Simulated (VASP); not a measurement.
Given:

```yaml
crystal:
  lattice:
    - [0.00000, 3.19198, 3.19198]
    - [3.19198, 0.00000, 3.19198]
    - [3.19198, 3.19198, 0.00000]
  atoms:
    - { symbol: K, position: [0.00000, 0.00000, 0.00000] }
    - { symbol: Cl, position: [0.51566, 0.51566, 0.48434] }
```

Level of theory: PBE GGA, VASP's PBE PAW potentials (set 64) (plane waves; VASP). Settings: 480 eV cut-off, 8×8×8 Γ-centred mesh, Gaussian smearing of 0.050 eV, potentials K_sv Cl.

Which forces act on the atoms, in eV/Å?

| atom | Fx | Fy | Fz |
|---|---|---|---|
| K1 | 0.000 | 0.000 | 0.113 |
| Cl2 | 0.000 | 0.000 | -0.113 |

Give the stress tensor in GPa (positive for a compressed cell).

```
-0.03   0.00   0.00
 0.00  -0.03   0.00
 0.00   0.00   0.19
```
The pressure is its mean diagonal, 0.04 GPa.

The compound is KCl in the rock salt structure. This cell was strained or had an atom moved on purpose.
